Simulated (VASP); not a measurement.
# Be2Re (Fm-3m) in VASP: relaxation of cell and atoms with PBE

Aim: the relaxation of cell and atoms of Be2Re with PBE.

Everything below comes from runs of VASP 6.6.1. Logs are shortened: lines on timing, memory, paths and dates and some standing lists are left out, and cuts for length are marked.

### Step 1. The cell of the first run

The structure is cubic, space group Fm-3m (No. 225). Conventional cell: a = 4.785 Å, b = 4.785 Å, c = 4.785 Å, α = 90.00°, β = 90.00°, γ = 90.00°. Within 2.7 Å of Be (site symmetry -43m) lie 4 Re at 2.07 Å and 6 Be at 2.39 Å. Re (site symmetry m-3m) has 8 Be at 2.07 Å within 2.7 Å.

### Step 2. Relaxation of cell and atoms, PBE, target pressure 5 GPa, at which the enthalpy is minimised

File INCAR:

```
SYSTEM = Be2Re
PREC = Accurate ; ENCUT = 600
EDIFF = 1E-7 ; ISMEAR = -1
SIGMA = 0.1 ; LREAL = .False.
LASPH = .True. ; NELM = 120
ALGO = Normal ; ISIF = 3
LWAVE = .False. ; LCHARG = .False.
GGA = PE ; IBRION = 2
NSW = 80 ; EDIFFG = -0.03
PSTRESS = 50.0 ; GGA_COMPAT = .False.
NELMIN = 4
```

File KPOINTS:

```
regular mesh
0
Gamma
  12 12 12
  0 0 0
```

File POSCAR:

```
Be2Re
1.0
    0.0000000000      2.3926910000      2.3926910000
    2.3926910000      0.0000000000      2.3926910000
    2.3926910000      2.3926910000      0.0000000000
Be Re
2 1
Direct
    0.2500000000      0.2500000000      0.2500000000
    0.7500000000      0.7500000000      0.7500000000
    0.0000000000      0.0000000000      0.0000000000
```

Potentials or basis: VASP PAW PBE potentials, release 64 (Be, Re).

Run with:

```
$ cat potpaw_PBE.64/Be/POTCAR potpaw_PBE.64/Re/POTCAR > POTCAR
$ mpirun -np 1 vasp_std > vasp.out
```

OUTCAR:

```text
SYSTEM = Be2Re
   PREC = Accurate
   ENCUT = 600
   EDIFF = 1E-7
   ISMEAR = -1
   LREAL = .False.
   LASPH = .True.
   NELM = 120
   ISIF = 3
   GGA = PE
   IBRION = 2
   NSW = 80
   EDIFFG = -0.03
   PSTRESS = 50.0
   NELMIN = 4

 ion  position               nearest neighbor table
   1  0.250  0.250  0.250-   3 2.07   3 2.07   3 2.07   3 2.07
   2  0.750  0.750  0.750-   3 2.07   3 2.07   3 2.07   3 2.07
   3  0.000  0.000  0.000-   2 2.07   2 2.07   2 2.07   1 2.07   2 2.07   1 2.07   1 2.07   1 2.07

  LATTYP: Found a face centered cubic cell.
 ALAT       =     4.7853820000

  Lattice vectors:

 A1 = (   0.0000000000,   2.3926910000,   2.3926910000)
 A2 = (   2.3926910000,   0.0000000000,   2.3926910000)
 A3 = (   2.3926910000,   2.3926910000,   0.0000000000)

Analysis of symmetry for initial positions (statically):
=====================================================================
 Subroutine PRICEL returns:
 Original cell was already a primitive cell.

 Routine SETGRP: Setting up the symmetry group for a
 face centered cubic supercell.

 Subroutine GETGRP returns: Found 48 space group operations
 (whereof 48 operations were pure point group operations)
 out of a pool of 48 trial point group operations.

The static configuration has the point symmetry O_h .

Analysis of symmetry for dynamics (positions and initial velocities):
=====================================================================
 Subroutine PRICEL returns:
 Original cell was already a primitive cell.

 Routine SETGRP: Setting up the symmetry group for a
 face centered cubic supercell.

 Subroutine GETGRP returns: Found 48 space group operations
 (whereof 48 operations were pure point group operations)
 out of a pool of 48 trial point group operations.

The dynamic configuration has the point symmetry O_h .

 Subroutine INISYM returns: Found 48 space group operations
 (whereof 48 operations are pure point group operations),
 and found     1 'primitive' translations

----------------------------------------------------------------------------------------

                                     Primitive cell

  volume of cell :      27.3962

  direct lattice vectors                    reciprocal lattice vectors
     0.000000000  2.392691000  2.392691000    -0.208969733  0.208969733  0.208969733
     2.392691000  0.000000000  2.392691000     0.208969733 -0.208969733  0.208969733
     2.392691000  2.392691000  0.000000000     0.208969733  0.208969733 -0.208969733

  length of vectors
     3.383776063  3.383776063  3.383776063     0.361946195  0.361946195  0.361946195

  position of ions in fractional coordinates (direct lattice)
     0.250000000  0.250000000  0.250000000
     0.750000000  0.750000000  0.750000000
     0.000000000  0.000000000  0.000000000

  ion indices of the primitive-cell ions
   primitive index   ion index
                 1           1
                 2           2
                 3           3

----------------------------------------------------------------------------------------

 KPOINTS: regular mesh

Automatic generation of k-mesh.
 Grid dimensions read from file:
 generate k-points for:   12   12   12

 Generating k-lattice:

  Cartesian coordinates                     Fractional coordinates (reciprocal lattice)
    -0.017414144  0.017414144  0.017414144     0.083333333  0.000000000  0.000000000
     0.017414144 -0.017414144  0.017414144     0.000000000  0.083333333  0.000000000
     0.017414144  0.017414144 -0.017414144     0.000000000  0.000000000  0.083333333

  Length of vectors
     0.030162183  0.030162183  0.030162183

  Shift w.r.t. Gamma in fractional coordinates (k-lattice)
     0.000000000  0.000000000  0.000000000

 Subroutine IBZKPT returns following result:
 ===========================================

 Found     72 irreducible k-points:

 Following reciprocal coordinates:
            Coordinates               Weight
  0.000000  0.000000  0.000000      1.000000
  0.083333  0.000000  0.000000      8.000000
  0.166667  0.000000  0.000000      8.000000
  0.250000  0.000000  0.000000      8.000000
  0.333333  0.000000  0.000000      8.000000
  0.416667  0.000000  0.000000      8.000000
[... 16 lines left out ...]
  0.500000  0.166667  0.000000     24.000000
 -0.416667  0.166667  0.000000     24.000000
 [... further k-points ...]
   k-points           NKPTS =     72   k-points in BZ     NKDIM =     72   number of bands    NBANDS=      9
   number of dos      NEDOS =    301   number of ions     NIONS =      3
   total plane-waves  NPLWV =  21952
   dimension x,y,z NGX =    28 NGY =   28 NGZ =   28
   dimension x,y,z NGXF=    56 NGYF=   56 NGZF=   56
   ions per type =               2   1
   NGX,Y,Z   is equivalent  to a cutoff of  13.76, 13.76, 13.76 a.u.
   NGXF,Y,Z  is equivalent  to a cutoff of  27.51, 27.51, 27.51 a.u.
 SYSTEM =  Be2Re
   PREC   = accura    normal or accurate (medium, high low for compatibility)
   ISTART =      0    job   : 0-new  1-cont  2-samecut
   ICHARG =      2    charge: 1-file 2-atom 10-const
   ISPIN  =      1    spin polarized calculation?
   LNONCOLLINEAR =      F non collinear calculations
   LSORBIT =      F    spin-orbit coupling
   LASPH  =      T    aspherical Exc in radial PAW
   ENCUT  =  600.0 eV  44.10 Ry    6.64 a.u.   6.76  6.76  6.76*2*pi/ulx,y,z
   NELM   =    120;   NELMIN=  4; NELMDL= -5     # of ELM steps
   EDIFF  = 0.1E-06   stopping-criterion for ELM
   LREAL  =      F    real-space projection
   EDIFFG = -.3E-01   stopping-criterion for IOM
   NSW    =     80    number of steps for IOM
   IBRION =      2    ionic relax: 0-MD 1-quasi-New 2-CG
   NFREE  =      1    steps in history (QN), initial steepest desc. (CG)
   ISIF   =      3    stress and relaxation
   ISYM   =      2    0-nonsym 1-usesym 2-fastsym
   POTIM  = 0.5000    time-step for ionic-motion
   TEBEG  =    0.0;   TEEND  =   0.0 temperature during run
   PSTRESS=   50.0 pullay stress
   NELECT =      11.0000    total number of electrons
   NUPDOWN=      -1.0000    fix difference up-down
   EMIN   =  10.00;   EMAX   =-10.00  energy-range for DOS
   EFERMI =   0.00;   METHOD = LEGACY
   ISMEAR =    -1;   SIGMA  =   0.10  broadening in eV -4-tet -1-fermi 0-gaus
   EFERMI_NEDOS =   21; number of points for ismear=-14 and -15
   IALGO  =     38    algorithm
   IMIX   =      4    mixing-type and parameters
     AMIX     =   0.40;   BMIX     =  1.00
     AMIX_MAG =   1.60;   BMIX_MAG =  1.00
  volume/ion in A,a.u.               =       9.13        61.63
  Fermi-wavevector in a.u.,A,eV,Ry     =   1.207746  2.282310 19.846159  1.458652
  Thomas-Fermi vector in A             =   2.343375
   LORBIT       =      0    0 simple, 1 ext, 2 COOP (PROOUT), +10 PAW based schemes
   GGA     = PE    functional components
   LHFCALC =     F    Hartree Fock is set to
   AEXX    =    0.0000 exact exchange contribution
   IVDW    =     0    specifies the selected vdW correction
   LEPSILON=     F    determine dielectric tensor
   LRPA    =     F    only Hartree local field effects (RPA)
 conjugate gradient relaxation of ions
 non-spin polarized calculation
  energy-cutoff  :      600.00
  volume of cell :       27.40
 maximum number of plane-waves:       941
   NGX = 13   NGY = 13   NGZ = 13

--------------------------------------- Ionic step        1  -------------------------------------------

 number of electron      11.0000000 magnetization

 Free energy of the ion-electron system (eV)
  ---------------------------------------------------
  ext. energy  EPLUGINS =         0.00000000
  ---------------------------------------------------
  free energy    TOTEN  =       -14.90622733 eV

  energy without entropy =      -14.83775292  energy(sigma->0) =      -14.87199013

------------------------ aborting loop because EDIFF is reached ----------------------------------------

  FORCE on cell =-STRESS in cart. coord.  units (eV):
  Direction    XX          YY          ZZ          XY          YZ          ZX
  --------------------------------------------------------------------------------------
  -------------------------------------------------------------------------------------
  Total       14.3831877     14.3831877     14.3831877      0.0000000     -0.0000000     -0.0000000
  in kB      841.1547182    841.1547182    841.1547182      0.0000000     -0.0000000     -0.0000000
  external PRESSURE =     791.1547182 kB  Pullay stress =      50.0000000 kB
[... 24 lines left out ...]
  enthalpy is  TOTEN    =       -14.0512605019 eV   P V=        0.8549668297

--------------------------------------- Ionic step        2  -------------------------------------------

 number of electron      10.9999998 magnetization

 E-fermi :   2.5611     XC(G=0):  -9.8808

 val. band max:        2.5593424884   @ k =  -0.4167   0.0833   0.0000
 cond. band min:       2.5708089440   @ k =   0.1667   0.1667   0.0000
 fundamental gap:      0.0114664556
 Fermi energy:         2.5610800400

 k-point     1 :       0.0000    0.0000    0.0000
  band No.  band energies     occupation
      1      -4.6046      2.00000
      2       0.2351      2.00000
      3       0.2351      2.00000
      4       0.2351      2.00000
      5       2.4322      1.56781
      6       2.4322      1.56779
      7       8.1915      0.00000
      8       9.4612      0.00000
      9       9.4612      0.00000
[... 345 lines left out ...]
  FREE ENERGIE OF THE ION-ELECTRON SYSTEM (eV)
  ---------------------------------------------------
  free  energy   TOTEN  =       -17.0759400931 eV

  energy  without entropy=      -16.9771069906  energy(sigma->0) =      -17.02652354

  enthalpy is  TOTEN    =       -15.9102980259 eV   P V=        1.1656420672

[... ionic steps 4 to 13 ...]

--------------------------------------- Ionic step       14  -------------------------------------------

 number of electron      10.9999999 magnetization

------------------------ aborting loop because EDIFF is reached ----------------------------------------

  FORCE on cell =-STRESS in cart. coord.  units (eV):
  Direction    XX          YY          ZZ          XY          YZ          ZX
  --------------------------------------------------------------------------------------
  -------------------------------------------------------------------------------------
  Total        1.2458577      1.2458577      1.2458577      0.0000000      0.0000000     -0.0000000
  in kB       54.1243368     54.1243368     54.1243368      0.0000000      0.0000000     -0.0000000
  external PRESSURE =       4.1243368 kB  Pullay stress =      50.0000000 kB
[... 63 lines left out ...]
  enthalpy is  TOTEN    =       -15.9118952381 eV   P V=        1.1510197121

--------------------------------------- Ionic step       16  -------------------------------------------

 number of electron      10.9999999 magnetization

 Free energy of the ion-electron system (eV)
  ---------------------------------------------------
  ext. energy  EPLUGINS =         0.00000000
  ---------------------------------------------------
  free energy    TOTEN  =       -17.06312555 eV

  energy without entropy =      -16.96546747  energy(sigma->0) =      -17.01429651

 E-fermi :   4.7832     XC(G=0): -11.0765

 val. band max:        4.7796648518   @ k =  -0.2500   0.2500   0.0000
 cond. band min:       4.7915333149   @ k =  -0.2500   0.2500   0.0833
 fundamental gap:      0.0118684630
 Fermi energy:         4.7831550618

 k-point     1 :       0.0000    0.0000    0.0000
  band No.  band energies     occupation
      1      -3.8425      2.00000
      2       1.3474      2.00000
      3       1.3474      2.00000
      4       1.3474      2.00000
      5       4.4303      1.94300
      6       4.4303      1.94300
      7      12.6860      0.00000
      8      12.7912      0.00000
      9      12.7912      0.00000
[... 306 lines left out ...]
  FREE ENERGIE OF THE ION-ELECTRON SYSTEM (eV)
  ---------------------------------------------------
  free  energy   TOTEN  =       -17.0631255523 eV

  energy  without entropy=      -16.9654674736  energy(sigma->0) =      -17.01429651

  enthalpy is  TOTEN    =       -15.9119102408 eV   P V=        1.1512153114

 reached required accuracy - stopping structural energy minimisation
```

It took 3.3 min on 1 thread of Intel Xeon 8481C, shared host; peak memory 0.19 GiB.

Results:

| Item | Value |
| --- | --- |
| Free energy | -17.0631 eV |
| Relaxed volume | 12.30 Å³/atom |
| Relaxed cell | a = 3.737 Å, b = 3.737 Å, c = 3.737 Å, α = 60.00°, β = 60.00°, γ = 60.00° |
| Space group after relaxing (to 0.1 Å) | Fm-3m (No. 225) |
| Energy change on relaxing (the run minimises the enthalpy) | -719.0 meV/atom |
| Ionic steps | 16 |
| Pressure after relaxing | 5.4 GPa |
| Band gap on the k mesh | zero (an odd number of electrons rules out a gap without spin polarisation) |

Step by step:
| step | energy change (eV) | largest force (eV/Å) | pressure (GPa) | volume (Å³) |
| --- | --- | --- | --- | --- |
| 1 | 0.0000 | 0.0000 | 84.12 | 27.40 |
| 2 | -1.3147 | 0.0000 | -20.27 | 49.45 |
| 3 | -2.1697 | 0.0000 | 3.55 | 37.35 |
| 4 | -2.1630 | 0.0000 | 4.59 | 37.08 |
| 5 | -2.1563 | 0.0000 | 5.45 | 36.87 |
| 6 | -2.1563 | 0.0000 | 5.44 | 36.87 |
| 7 | -2.1565 | 0.0000 | 5.43 | 36.88 |
| 8 | -2.1565 | 0.0000 | 5.43 | 36.88 |
| 9 | -2.1565 | 0.0000 | 5.43 | 36.88 |
| 10 | -2.1565 | 0.0000 | 5.43 | 36.88 |
| 11 | -2.1565 | 0.0000 | 5.43 | 36.88 |
| 12 | -2.1565 | 0.0000 | 5.43 | 36.88 |
| 13 | -2.1565 | 0.0000 | 5.42 | 36.88 |
| 14 | -2.1566 | 0.0000 | 5.41 | 36.88 |
| 15 | -2.1567 | 0.0000 | 5.40 | 36.88 |
| 16 | -2.1569 | 0.0000 | 5.38 | 36.89 |

Final structure:
```yaml
crystal:
  lattice:
    - [0.00000, 2.64214, 2.64214]
    - [2.64214, 0.00000, 2.64214]
    - [2.64214, 2.64214, 0.00000]
  atoms:
    - { symbol: Be, position: [0.25000, 0.25000, 0.25000] }
    - { symbol: Be, position: [0.75000, 0.75000, 0.75000] }
    - { symbol: Re, position: [0.00000, 0.00000, 0.00000] }
```

Levels at points of the mesh, in eV from the Fermi level:
```csv
k point,band 1,band 2,band 3,band 4,band 5,band 6,band 7,band 8,band 9
"(0.00, 0.00, 0.00)",-8.63,-3.44,-3.44,-3.44,-0.35,-0.35,7.90,8.01,8.01
"(0.50, 0.00, 0.00)",-6.06,-3.82,-2.79,-2.79,0.02,0.24,0.24,3.76,3.76
"(0.50, 0.50, 0.00)",-5.26,-3.86,-2.56,-0.26,-0.26,0.28,0.28,0.61,0.62
```

Caveat: the cell is relaxed towards a set pressure, so the run minimises the enthalpy, not the energy; the volume moved by over 15 % at a fixed basis, so the end points are rough; spin-orbit coupling is left out, which moves the levels of the heavy elements.
